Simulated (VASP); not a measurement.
Calculation: PBE GGA, VASP's PBE PAW potentials (set 64) (plane waves; VASP).

Input for VASP

KPOINTS:
```
Automatic mesh
0
Gamma
4 4 4
0 0 0
```

POSCAR:
```
ZnCu2SnS4
1.0
 -2.7415540000   2.7415540000   5.4736230000
  2.7415540000  -2.7415540000   5.4736230000
  2.7415540000   2.7415540000  -5.4736230000
Cu Zn Sn S
2 1 1 4
direct
  0.0040950000   0.0051460000   0.0108710000
  0.7507910000   0.2419370000   0.4949620000
  0.2488090000   0.7592200000   0.5094360000
  0.5028150000   0.5010070000  -0.0097870000
  0.3700440000   0.8809120000   0.9989060000
  0.1100000000   0.1045500000   0.4751890000
  0.8846910000   0.3818390000   0.0020380000
  0.6287550000   0.6253890000   0.5183840000
```

INCAR:
```
ALGO = Normal
EDIFF = 1E-6
ENCUT = 300
GGA = PE
ISIF = 2
ISMEAR = -1
LASPH = .True.
LCHARG = .False.
LMAXMIX = 4
LREAL = .False.
LWAVE = .False.
NELM = 100
PREC = Accurate
SIGMA = 0.1
SYSTEM = ZnCu2SnS4
```

POTCAR, in this order: Cu Zn Sn_d S (PBE.64 set). Program: vasp_std.

The run wrote:

OSZICAR:
```
       N       E                     dE             d eps       ncg     rms          rms(c)
DAV:   1     0.594215756703E+03    0.59422E+03   -0.23505E+04  3104   0.144E+03
DAV:   2     0.614974689591E+02   -0.53272E+03   -0.51852E+03  3096   0.402E+02
DAV:   3    -0.286412838970E+02   -0.90139E+02   -0.88540E+02  4074   0.174E+02
DAV:   4    -0.345463203101E+02   -0.59050E+01   -0.58440E+01  4168   0.464E+01
DAV:   5    -0.348096231666E+02   -0.26330E+00   -0.26270E+00  4536   0.985E+00    0.175E+01
DAV:   6    -0.346118833914E+02    0.19774E+00   -0.39746E+01  4776   0.941E+01    0.129E+01
DAV:   7    -0.322605975490E+02    0.23513E+01   -0.11202E+01  4168   0.802E+01    0.819E+00
DAV:   8    -0.325759739161E+02   -0.31538E+00   -0.50702E+00  4832   0.245E+01    0.435E+00
DAV:   9    -0.324258791599E+02    0.15009E+00   -0.18568E+00  4336   0.220E+01    0.106E+00
DAV:  10    -0.324105843169E+02    0.15295E-01   -0.15828E-01  4480   0.771E+00    0.261E-01
DAV:  11    -0.324123351623E+02   -0.17508E-02   -0.20996E-02  4992   0.222E+00    0.249E-01
DAV:  12    -0.324127469549E+02   -0.41179E-03   -0.26016E-03  4808   0.104E+00    0.732E-02
DAV:  13    -0.324128666943E+02   -0.11974E-03   -0.71619E-04  4720   0.333E-01    0.484E-02
DAV:  14    -0.324128314345E+02    0.35260E-04   -0.21742E-04  4736   0.267E-01    0.187E-02
DAV:  15    -0.324128437468E+02   -0.12312E-04   -0.43184E-05  4224   0.476E-02    0.107E-02
DAV:  16    -0.324128460598E+02   -0.23130E-05   -0.91313E-06  3952   0.440E-02    0.277E-03
DAV:  17    -0.324128466095E+02   -0.54973E-06   -0.21643E-06  2392   0.142E-02
   1 F= -.32412847E+02 E0= -.32406958E+02  d E =-.117773E-01
```

### OUTCAR
```
------------------------ aborting loop because EDIFF is reached ----------------------------------------
  FORCE on cell =-STRESS in cart. coord.  units (eV):
  Direction    XX          YY          ZZ          XY          YZ          ZX
  --------------------------------------------------------------------------------------
  Total       -0.2354552     -0.1297963     -0.5200304     -1.3043947     -0.1288250      0.2482304
  in kB       -2.2924000     -1.2637009     -5.0630338    -12.6996320     -1.2542445      2.4167793
  external PRESSURE =      -2.8730449 kB  Pullay stress =       0.0000000 kB
  volume of cell :      164.56
      direct lattice vectors                 reciprocal lattice vectors
    -2.741554000  2.741554000  5.473623000     0.000000000  0.182378315  0.091347175
     2.741554000 -2.741554000  5.473623000     0.182378315  0.000000000  0.091347175
     2.741554000  2.741554000 -5.473623000     0.182378315  0.182378315  0.000000000
 POSITION                                       TOTAL-FORCE (eV/Angst)
 -----------------------------------------------------------------------------------
      0.03268      0.02692     -0.00892        -0.114202     -0.222131     -0.013169
     -0.03809      2.75202      2.72458         0.055283     -0.053407      0.086031
      2.79597     -0.00267      2.72911        -0.313770      0.211595      0.146893
      2.70977      2.71968      0.07449         0.213696      0.270046     -1.401911
      4.13913      1.33798      1.37963         0.848198     -0.389946      0.385612
      1.28781      1.31770     -1.42664         0.466771     -0.232702      0.261680
     -1.37301      1.38418      6.92135        -0.904985      0.509802      0.121888
      1.41195      1.43041      4.02727        -0.250992     -0.093257      0.412975
 -----------------------------------------------------------------------------------
    total drift:                               -0.001433     -0.000577     -0.002695
  FREE ENERGIE OF THE ION-ELECTRON SYSTEM (eV)
  ---------------------------------------------------
  free  energy   TOTEN  =       -32.4128466095 eV

  energy  without entropy=      -32.4010693085  energy(sigma->0) =      -32.40695796
```
(Selected blocks of OUTCAR.)

**OUTCAR**
```
 val. band max:        4.7590341073   @ k =   0.0000   0.0000   0.0000

 cond. band min:       5.2347199477   @ k =   0.5000   0.5000   0.0000


 Fermi energy:         4.7847770678

 k-point     1 :       0.0000    0.0000    0.0000
  band No.  band energies     occupation
      1     -17.6593      2.00000
      2     -17.6449      2.00000
      3     -17.6137      2.00000
      4     -17.5629      2.00000
      5     -17.5504      2.00000
      6      -9.8152      2.00000
      7      -8.4727      2.00000
      8      -8.4108      2.00000
      9      -8.1107      2.00000
     10      -3.4024      2.00000
     11      -2.5196      2.00000
     12      -2.4610      2.00000
     13      -2.4356      2.00000
     14      -2.4246      2.00000
     15      -2.3282      2.00000
     16      -1.0028      2.00000
     17      -0.3270      2.00000
     18      -0.1566      2.00000
     19       0.1025      2.00000
     20       0.2764      2.00000
     21       0.3129      2.00000
     22       0.9650      2.00000
     23       1.0438      2.00000
     24       1.4554      2.00000
     25       1.5167      2.00000
     26       1.5536      2.00000
     27       2.6659      2.00000
     28       2.7135      2.00000
     29       2.8767      2.00000
     30       3.0962      2.00000
     31       3.1045      2.00000
     32       3.1702      2.00000
     33       3.2876      2.00000
     34       4.4772      1.91179
     35       4.5201      1.86763
     36       4.5770      1.77750
     37       4.7590      1.12801
     38       6.6452      0.00000
     39       7.4519      0.00000
     40       8.0182      0.00000
     41       8.6167      0.00000
     42       9.2083      0.00000
     43       9.6776      0.00000

 k-point     2 :       0.2500    0.0000    0.0000
  band No.  band energies     occupation
      1     -17.6593      2.00000
      2     -17.6451      2.00000
      3     -17.6136      2.00000
      4     -17.5626      2.00000
      5     -17.5502      2.00000
...
```

At this cut-off the stress carries a Pulay error, which pulls relaxed volumes low. Unless said otherwise, spin-orbit coupling is left out, though it shifts the bands of the heavy elements here.

The structure comes from a measured ZnCu2SnS4 entry of the Crystallography Open Database, whose conditions weren't checked. The cell was not relaxed at this level, atoms are displaced from their ideal sites. The k-mesh is coarse (spacing up to 0.41 per Å, 2π included), so the numbers may not be converged in it.
